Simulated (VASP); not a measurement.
# A VASP study of BaSn5 (PBEsol): structure first, properties next, part 3 of 6

Aim: relax BaSn5 with PBEsol, compute its properties on that cell and hold them against experiment. The start is a computed cell from the Materials Project.

VASP 6.6.1, plane waves and PAW; the level of theory is named at each step.

So far. Step 3 (Second relaxation): It ends with a largest force of 0.002 eV/Å and a pressure of 0.00 GPa. The volume moved by under 0.01 %: the run met its threshold at the first step. Step 4 (Single point with fields (PBEsol)): In this run the pressure is 0.00 GPa, small enough to go on. The relaxed cell has a = 5.361, c = 7.060 Å (conventional setting).

## Step 5: Bands along the symmetry lines (PBEsol)

Level of this step: PBEsol; plane waves and PAW (Ba_sv, Sn_d) (VASP).

The mesh alone shows little of the dispersion and can miss band extrema, so KPOINTS_OPT adds a path through the symmetry points after the self-consistent cycle.

INCAR

```
SYSTEM = BaSn5
PREC = Accurate
ENCUT = 400
EDIFF = 1E-06
NELM = 100
ISMEAR = 1
SIGMA = 0.2
LREAL = .FALSE.
ALGO = Normal
GGA = PS
NBANDS = 59
LORBIT = 11
LWAVE = .FALSE.
LCHARG = .FALSE.
KPAR = 4
```

POSCAR

```
BaSn5
1.0
    5.3605426925      0.0000000000      0.0000000000
   -2.6802713462      4.6423661498      0.0000000000
    0.0000000000      0.0000000000      7.0599837951
Ba Sn
1 5
Direct
    0.0000000000      0.0000000000      0.5000000000
    0.6666666700      0.3333333300      0.7927131613
    0.0000000000      0.0000000000      0.0000000000
    0.6666666700      0.3333333300      0.2072868387
    0.3333333300      0.6666666700      0.2072868387
    0.3333333300      0.6666666700      0.7927131613
```

KPOINTS

```
Automatic mesh
0
Gamma
6 6 4
0 0 0
```

KPOINTS_OPT

```
Line mode
16
Line-mode
Reciprocal
  0.00000000   0.00000000   0.00000000 GAMMA
  0.50000000   0.00000000   0.00000000 M

  0.50000000   0.00000000   0.00000000 M
  0.33333333   0.33333333   0.00000000 K

  0.33333333   0.33333333   0.00000000 K
  0.00000000   0.00000000   0.00000000 GAMMA

  0.00000000   0.00000000   0.00000000 GAMMA
  0.00000000   0.00000000   0.50000000 A

  0.00000000   0.00000000   0.50000000 A
  0.50000000   0.00000000   0.50000000 L

  0.50000000   0.00000000   0.50000000 L
  0.33333333   0.33333333   0.50000000 H

  0.33333333   0.33333333   0.50000000 H
  0.00000000   0.00000000   0.50000000 A

  0.50000000   0.00000000   0.50000000 L
  0.50000000   0.00000000   0.00000000 M

  0.33333333   0.33333333   0.00000000 K
  0.33333333   0.33333333   0.50000000 H
```

Potentials, in the order of the species: Ba_sv and Sn_d (PBE family, release 64).

Run with:

```bash
mpirun -np 4 vasp_std
```

Output:

```text
[... set-up lines as in an earlier step ...]
 entering main loop
       N       E                     dE             d eps       ncg     rms          rms(c)
DAV:   1     0.834924831651E+03    0.83492E+03   -0.31312E+04  2666   0.169E+03
DAV:   2     0.111191132394E+03   -0.72373E+03   -0.68767E+03  2486   0.508E+02
DAV:   3    -0.176535697438E+02   -0.12884E+03   -0.12540E+03  2893   0.179E+02
DAV:   4    -0.253816874331E+02   -0.77281E+01   -0.76369E+01  3225   0.472E+01
DAV:   5    -0.257078367559E+02   -0.32615E+00   -0.32549E+00  3612   0.857E+00    0.541E+00
DAV:   6    -0.255527184399E+02    0.15512E+00   -0.21478E-01  3320   0.373E+00    0.296E+00
DAV:   7    -0.255091649658E+02    0.43553E-01   -0.12470E-01  3241   0.252E+00    0.416E-01
DAV:   8    -0.255068061329E+02    0.23588E-02   -0.14557E-02  3129   0.890E-01    0.170E-01
DAV:   9    -0.255068517557E+02   -0.45623E-04   -0.13002E-03  3417   0.190E-01    0.520E-02
DAV:  10    -0.255068554007E+02   -0.36450E-05   -0.70007E-05  3209   0.466E-02    0.173E-02
DAV:  11    -0.255068577915E+02   -0.23908E-05   -0.83457E-06  3046   0.180E-02    0.338E-03
DAV:  12    -0.255068575593E+02    0.23214E-06   -0.57530E-07  1572   0.601E-03
   1 F= -.25506858E+02 E0= -.25504160E+02  d E =-.809222E-02
 Start KPOINTS_OPT (optional k-point list driver)
k-point batch [1-21\144]
       N       E                     dE             ncg
DAV:   1     0.261404226219E+04   -0.19047E+05     2693
DAV:   2    -0.127849161353E+05   -0.15399E+05     2478
DAV:   3    -0.155327298448E+05   -0.27478E+04     2912
DAV:   4    -0.157015075132E+05   -0.16878E+03     3220
DAV:   5    -0.157085583352E+05   -0.70508E+01     3465
DAV:   6    -0.157087009170E+05   -0.14258E+00     3328
DAV:   7    -0.157087043476E+05   -0.34306E-02     3513
DAV:   8    -0.157087044139E+05   -0.66324E-04     3346
DAV:   9    -0.157087044154E+05   -0.14180E-05     2057
DAV:  10    -0.157087044157E+05   -0.30866E-06     1670
[...]
k-point batch [127-144\144]
       N       E                     dE             ncg
DAV:   1     0.687434231089E+04   -0.29501E+05     2332
DAV:   2    -0.627537516514E+04   -0.13150E+05     2124
DAV:   3    -0.864621870240E+04   -0.23708E+04     2436
DAV:   4    -0.878854352459E+04   -0.14232E+03     2848
DAV:   5    -0.879425713140E+04   -0.57136E+01     3200
DAV:   6    -0.879432814252E+04   -0.71011E-01     2930
DAV:   7    -0.879433030968E+04   -0.21672E-02     3149
DAV:   8    -0.879433034688E+04   -0.37195E-04     2890
DAV:   9    -0.879433034792E+04   -0.10417E-05     1802
DAV:  10    -0.879433034817E+04   -0.25112E-06     1544
```

It took 1.8 min on 4 MPI ranks of Intel Xeon 6975P-C (Granite Rapids), shared host; peak memory 1.4 GiB; 6 min of CPU time.

Parts of OUTCAR (step 5):

```text
   k-points           NKPTS =     21   k-points in BZ     NKDIM =     21   number of bands    NBANDS=     59

   NELECT =      80.0000    total number of electrons

 E-fermi :   6.7624

 k-point     1 :       0.0000    0.0000    0.0000
  band No.  band energies     occupation
    ...
     37       4.0530      2.00000
     38       5.0791      2.00000
     39       5.0791      2.00000
     40       6.0288      2.00000
     41       6.0288      2.00000
     42       6.8926      0.11674
     43       7.2727     -0.00183
     44       7.2727     -0.00183
     45       7.4947     -0.00000
     46       9.0375     -0.00000
    ...

  Total        0.0108315      0.0108315     -0.0152462      0.0000000      0.0000000      0.0000000
  in kB        0.0987755      0.0987755     -0.1390339      0.0000000      0.0000000      0.0000000
  external PRESSURE =       0.0195057 kB  Pullay stress =       0.0000000 kB

 POSITION                                       TOTAL-FORCE (eV/Angst)
 -----------------------------------------------------------------------------------
      0.00000      0.00000      3.52999        -0.000000      0.000000      0.000000
      2.68027      1.54746      5.59654         0.000000     -0.000000     -0.002392
      0.00000      0.00000      0.00000        -0.000000      0.000000      0.000000
      2.68027      1.54746      1.46344        -0.000000     -0.000000      0.002392
     -0.00000      3.09491      1.46344         0.000000      0.000000      0.002392
     -0.00000      3.09491      5.59654         0.000000      0.000000     -0.002392
 -----------------------------------------------------------------------------------
    total drift:                               -0.000000      0.000000      0.000000

  FREE ENERGIE OF THE ION-ELECTRON SYSTEM (eV)
  ---------------------------------------------------
  free  energy   TOTEN  =       -25.5068575593 eV

  energy  without entropy=      -25.4987653417  energy(sigma->0) =      -25.50416015

[... 12 parts as in an earlier step ...]

[... 4 further parts left out ...]
```

Spin-orbit coupling is off here; with elements this heavy it splits and shifts levels by tenths of an eV or more.

This step gave:

```
bands    : 59
pressure : 0.001951 GPa
```

The electronic bands at the labelled points (eV, zero at the Fermi level; # counts the bands kept):

| point | #8 | #9 | #10 | #11 | #12 | #13 | #14 | #15 |
| --- | --- | --- | --- | --- | --- | --- | --- | --- |
| Γ | -2.71 | -1.68 | -1.68 | -0.73 | -0.73 | 0.13 | 0.51 | 0.51 |
| 0.47 of the way | -1.55 | -1.49 | -0.96 | -0.81 | -0.33 | 0.98 | 1.24 | 2.00 |
| M | -2.20 | -2.05 | -1.00 | 0.51 | 1.93 | 2.02 | 2.13 | 2.92 |
| 0.53 of the way | -2.57 | -1.94 | -0.38 | 0.17 | 0.69 | 2.66 | 2.89 | 2.95 |
| K | -2.49 | -1.72 | -0.39 | -0.39 | 1.70 | 1.70 | 2.28 | 2.66 |
| 0.47 of the way | -2.14 | -2.14 | -1.42 | 0.10 | 0.78 | 1.33 | 1.51 | 2.25 |
| Γ | -2.71 | -1.68 | -1.68 | -0.73 | -0.73 | 0.13 | 0.51 | 0.51 |
| 0.47 of the way | -2.58 | -1.83 | -1.83 | -1.10 | -1.10 | -0.34 | 0.82 | 0.99 |
| A | -1.98 | -1.98 | -1.61 | -1.59 | -1.59 | -1.47 | 1.03 | 1.93 |
| 0.53 of the way | -1.74 | -1.68 | -1.13 | -0.24 | 0.35 | 0.84 | 1.23 | 1.61 |
| L | -1.76 | -1.75 | -0.28 | 0.96 | 1.17 | 1.49 | 1.71 | 2.13 |
| 0.47 of the way | -1.61 | -0.66 | -0.56 | 0.44 | 0.81 | 0.84 | 1.55 | 1.69 |
| H | -1.14 | -1.14 | -0.56 | -0.56 | 0.63 | 0.63 | 0.66 | 2.44 |
| 0.47 of the way | -2.26 | -1.63 | -0.92 | 0.34 | 0.36 | 0.75 | 1.75 | 1.83 |
| A | -1.98 | -1.98 | -1.61 | -1.59 | -1.59 | -1.47 | 1.03 | 1.93 |
| jump to L | -1.76 | -1.75 | -0.28 | 0.96 | 1.17 | 1.49 | 1.71 | 2.13 |
| 0.47 of the way | -1.89 | -1.80 | -1.27 | 0.95 | 1.67 | 2.03 | 2.16 | 2.25 |
| M | -2.20 | -2.05 | -1.00 | 0.51 | 1.93 | 2.02 | 2.13 | 2.92 |
| jump to K | -2.49 | -1.72 | -0.39 | -0.39 | 1.70 | 1.70 | 2.28 | 2.66 |
| 0.53 of the way | -1.88 | -1.41 | -0.51 | -0.51 | 1.21 | 1.58 | 1.58 | 2.35 |
| H | -1.14 | -1.14 | -0.56 | -0.56 | 0.63 | 0.63 | 0.66 | 2.44 |

Of the projections kept (Ba, Sn), the largest for each band there; the rest of the weight can lie on other orbitals:

```
point       #8       #9      #10      #11      #12      #13      #14      #15
    Γ  Sn 0.94  Sn 0.98  Sn 0.98  Sn 1.00  Sn 1.00  Sn 1.00  Sn 0.54  Sn 0.54
    M  Sn 0.88  Sn 0.87  Sn 0.92  Sn 0.88  Sn 0.99  Sn 0.97  Sn 0.51  Sn 0.51
    K  Sn 0.90  Sn 0.95  Sn 0.97  Sn 0.97  Sn 0.72  Sn 0.72  Sn 0.98  Sn 0.57
    Γ  Sn 0.94  Sn 0.98  Sn 0.98  Sn 1.00  Sn 1.00  Sn 1.00  Sn 0.54  Sn 0.54
    A  Sn 0.91  Sn 0.91  Sn 0.73  Sn 0.86  Sn 0.86  Sn 0.95  Sn 0.81  Sn 1.00
    L  Sn 0.94  Sn 0.91  Sn 0.98  Sn 0.93  Sn 0.72  Sn 1.00  Sn 0.92  Sn 0.56
```

There is no gap at this level.

## Step 6: Total and projected DOS (PBEsol)

Here the states are counted by energy and projected on the atoms. The mesh is finer than in the run before.

INCAR: that of step 5 with these lines changed.

```diff
@@ -5,3 +5,3 @@
 NELM = 100
-ISMEAR = 1
+ISMEAR = -5
 SIGMA = 0.2
@@ -15 +15,2 @@
 KPAR = 4
+NEDOS = 2001
```

POSCAR is that of step 5.

KPOINTS

```
Automatic mesh
0
Gamma
9 9 6
0 0 0
```

Run with:

```bash
mpirun -np 4 vasp_std
```

Output:

```text
[... set-up lines as in an earlier step ...]
 entering main loop
       N       E                     dE             d eps       ncg     rms          rms(c)
DAV:   1     0.839579061365E+03    0.83958E+03   -0.31208E+04  6199   0.169E+03
DAV:   2     0.113235994668E+03   -0.72634E+03   -0.68948E+03  5664   0.506E+02
DAV:   3    -0.174519919706E+02   -0.13069E+03   -0.12730E+03  6563   0.181E+02
DAV:   4    -0.254046777783E+02   -0.79527E+01   -0.78725E+01  7392   0.480E+01
DAV:   5    -0.257401643481E+02   -0.33549E+00   -0.33535E+00  8269   0.874E+00    0.540E+00
DAV:   6    -0.255816273998E+02    0.15854E+00   -0.21478E-01  7463   0.398E+00    0.296E+00
DAV:   7    -0.255395958811E+02    0.42032E-01   -0.14563E-01  7424   0.274E+00    0.417E-01
DAV:   8    -0.255364848419E+02    0.31110E-02   -0.18693E-02  6865   0.101E+00    0.193E-01
DAV:   9    -0.255365870723E+02   -0.10223E-03   -0.14285E-03  8408   0.241E-01    0.624E-02
DAV:  10    -0.255365701877E+02    0.16885E-04   -0.15985E-04  7433   0.112E-01    0.192E-02
DAV:  11    -0.255365675295E+02    0.26582E-05   -0.17348E-05  6736   0.317E-02    0.577E-03
DAV:  12    -0.255365675099E+02    0.19605E-07   -0.12540E-06  3611   0.102E-02
   1 F= -.25536568E+02 E0= -.25536568E+02  d E =0.000000E+00
 -----------------------------------------------------------------------------
|                                                                             |
|           W    W    AA    RRRRR   N    N  II  N    N   GGGG   !!!           |
|           W    W   A  A   R    R  NN   N  II  NN   N  G    G  !!!           |
|           W    W  A    A  R    R  N N  N  II  N N  N  G       !!!           |
|           W WW W  AAAAAA  RRRRR   N  N N  II  N  N N  G  GGG   !            |
|           WW  WW  A    A  R   R   N   NN  II  N   NN  G    G                |
|           W    W  A    A  R    R  N    N  II  N    N   GGGG   !!!           |
|                                                                             |
|     Tetrahedron method does not include variations of the Fermi             |
|     occupations, so forces and stress will be inaccurate. We suggest        |
|     using a different smearing scheme ISMEAR = 1 or 2 for metals in         |
|     relaxations.                                                            |
|                                                                             |
 -----------------------------------------------------------------------------
```

Wall time 34 s (4 MPI ranks); peak memory 1.6 GiB.

OUTCAR, selected parts (step 6):

```text
   k-points           NKPTS =     48   k-points in BZ     NKDIM =     48   number of bands    NBANDS=     59

   NELECT =      80.0000    total number of electrons

 E-fermi :   6.8438

 k-point     1 :       0.0000    0.0000    0.0000
  band No.  band energies     occupation
    ...
     38       5.0474      2.00000
     39       5.0474      2.00000
     40       6.0340      2.00000
     41       6.0340      2.00000
     42       6.9046      1.62319
     43       7.2762      0.00000
     44       7.2762      0.00000
     45       7.4696      0.00000
     46       9.0470      0.00000
     47       9.0470      0.00000
    ...

  Total       -0.4689526     -0.4689526      0.7845784     -0.0000000     -0.0000000      0.0000000
  in kB       -4.2764917     -4.2764917      7.1547600     -0.0000000     -0.0000000      0.0000000
  external PRESSURE =      -0.4660745 kB  Pullay stress =       0.0000000 kB

 POSITION                                       TOTAL-FORCE (eV/Angst)
 -----------------------------------------------------------------------------------
      0.00000      0.00000      3.52999         0.000000     -0.000000      0.000000
      2.68027      1.54746      5.59654         0.000000      0.000000     -0.130584
      0.00000      0.00000      0.00000         0.000000     -0.000000      0.000000
      2.68027      1.54746      1.46344        -0.000000      0.000000      0.130584
     -0.00000      3.09491      1.46344        -0.000000      0.000000      0.130584
     -0.00000      3.09491      5.59654        -0.000000     -0.000000     -0.130584
 -----------------------------------------------------------------------------------
    total drift:                               -0.000000      0.000000      0.000000

  FREE ENERGIE OF THE ION-ELECTRON SYSTEM (eV)
  ---------------------------------------------------
  free  energy   TOTEN  =       -25.5365675099 eV

  energy  without entropy=      -25.5365675099  energy(sigma->0) =      -25.53656751

[... 6 parts as in an earlier step ...]

[... 10 further parts left out ...]
```

On this mesh force components of up to 0.13 eV/Å appear, so the relaxed positions are not converged with the sampling. With tetrahedra the forces and stress of a metal are not exact derivatives of the energy.

Numbers from this step:

```
irreducible k-points   : 48
free energy (TOTEN)    : -25.54 eV
Fermi energy           : 6.844 eV
pressure               : -0.04661 GPa
DOS at the Fermi level : 2.336 states/eV/cell
```

The density of states has structure finer than the step of the table below, so its rows give means over 0.5 eV, whole bins alone (the curve runs from -12.0 to 3.55 eV). Peaks (eV: height): total -1.71: 6.19, 2.10: 5.00, 2.36: 6.38, 3.21: 5.70; Sn p -2.73: 1.81, -1.71: 2.34, -0.78: 1.67, 2.36: 1.55; Sn s -8.32: 1.15, -7.81: 1.43, -7.22: 2.34, -6.29: 1.78; Ba d -1.71: 0.229, 3.04: 1.16; Sn d -7.22: 0.0482, -1.71: 0.137, -0.78: 0.123, 3.21: 0.325.

States under -12.0 eV and over 3.5 eV are left out. Density of states against energy, zero at the Fermi level; means over each step; values in states/eV/cell:

| energy (eV) | total | Sn p | Sn s | Ba d | Sn d | Ba p | Ba s |
| --- | --- | --- | --- | --- | --- | --- | --- |
| -11.5 | 0 | 0 | 0 | 0 | 0 | 0 | 0 |
| -11.0 | 0.0313 | 5.3e-4 | 0.0166 | 1.7e-5 | 1.7e-5 | 4.3e-4 | 1.3e-4 |
| -10.5 | 0.776 | 0.0207 | 0.403 | 3.8e-4 | 5.6e-4 | 0.0278 | 0.00192 |
| -10.0 | 1.09 | 0.0443 | 0.560 | 9.5e-4 | 0.00207 | 0.0359 | 0.00180 |
| -9.5 | 1.32 | 0.0743 | 0.674 | 0.00222 | 0.00396 | 0.0304 | 0.00120 |
| -9.0 | 0.754 | 0.0497 | 0.385 | 0.00161 | 0.00313 | 0.0134 | 3.5e-4 |
| -8.5 | 1.20 | 0.0852 | 0.606 | 0.00235 | 0.00807 | 0.0161 | 0.00281 |
| -8.0 | 2.01 | 0.119 | 1.06 | 0.00397 | 0.0168 | 0.0364 | 0.00641 |
| -7.5 | 2.15 | 0.123 | 1.16 | 0.00738 | 0.0220 | 0.0443 | 0.00381 |
| -7.0 | 2.60 | 0.150 | 1.43 | 0.0132 | 0.0310 | 0.0440 | 0.00180 |
| -6.5 | 2.25 | 0.129 | 1.29 | 0.0131 | 0.0301 | 0.0205 | 0.00131 |
| -6.0 | 2.77 | 0.163 | 1.62 | 0.0183 | 0.0312 | 0.0185 | 0.00224 |
| -5.5 | 1.49 | 0.106 | 0.871 | 0.00997 | 0.0132 | 0.00829 | 9.3e-4 |
| -5.0 | 0.606 | 0.0577 | 0.334 | 0.00556 | 0.00472 | 0.00286 | 2.7e-4 |
| -4.5 | 0.429 | 0.0412 | 0.244 | 0.00387 | 0.00249 | 0.00113 | 8.3e-5 |
| -4.0 | 1.02 | 0.312 | 0.200 | 0.00958 | 0.00842 | 0.00438 | 0.00236 |
| -3.5 | 2.68 | 0.957 | 0.238 | 0.0272 | 0.0274 | 0.0154 | 0.0201 |
| -3.0 | 2.37 | 0.881 | 0.125 | 0.0246 | 0.0331 | 0.0306 | 0.0158 |
| -2.5 | 3.47 | 1.29 | 0.209 | 0.0648 | 0.0531 | 0.0456 | 0.0162 |
| -2.0 | 4.05 | 1.54 | 0.189 | 0.125 | 0.0743 | 0.0452 | 0.00768 |
| -1.5 | 3.22 | 1.22 | 0.128 | 0.131 | 0.0747 | 0.0247 | 0.00389 |
| -1.0 | 3.46 | 1.28 | 0.232 | 0.132 | 0.0899 | 0.0235 | 0.00859 |
| -0.5 | 2.83 | 1.02 | 0.257 | 0.102 | 0.0848 | 0.0156 | 0.00654 |
| 0.0 | 2.51 | 0.899 | 0.205 | 0.103 | 0.0820 | 0.0100 | 0.00917 |
| 0.5 | 3.03 | 1.04 | 0.258 | 0.137 | 0.111 | 0.0136 | 0.0153 |
| 1.0 | 3.05 | 0.976 | 0.227 | 0.187 | 0.133 | 0.0135 | 0.0223 |
| 1.5 | 3.49 | 1.03 | 0.239 | 0.297 | 0.162 | 0.0200 | 0.0282 |
| 2.0 | 4.63 | 1.27 | 0.327 | 0.537 | 0.205 | 0.0285 | 0.0357 |
| 2.5 | 5.39 | 1.28 | 0.293 | 0.956 | 0.235 | 0.0335 | 0.0293 |
| 3.0 | 5.14 | 1.13 | 0.153 | 1.07 | 0.275 | 0.0282 | 0.0313 |

Force by atom:

```
atom  x (eV/Å)  y (eV/Å)  z (eV/Å)   size
 Ba1     0.000     0.000     0.000  0.000
 Sn2     0.000     0.000    -0.131  0.131
 Sn3     0.000     0.000     0.000  0.000
 Sn4     0.000     0.000     0.131  0.131
 Sn5     0.000     0.000     0.131  0.131
 Sn6     0.000     0.000    -0.131  0.131
```

The finer mesh and the other smearing move the Fermi level by +0.08 eV from the 6×6×4 run, one measure of the sampling error in the zero of the bands above. Of the states within 0.3 eV of the Fermi level, the largest shares in the PAW spheres are Sn p 36 % and Sn s 8 %. The rest lies in smaller channels or between the spheres.

[end of part 3 of 6]

[Lines on the potential files, build, host, timing and source positions are cut from VASP's logs without a mark.]

[Logs are printed without paths, hosts, clocks, repeated set-up lines and the standing remarks that a program may print on its own settings, such as how far it seeks lower states.]

[Hosts, paths, dates, database ids (printed as entryN), source tags and the programs' standing remarks are cut or masked in the printed files.]

[A measured line is paired with the nearest computed mode of its activity, which favours agreement.]

[In band tables of VASP the shares of atoms and orbitals are scaled to a sum of 1 inside the atoms' spheres.]
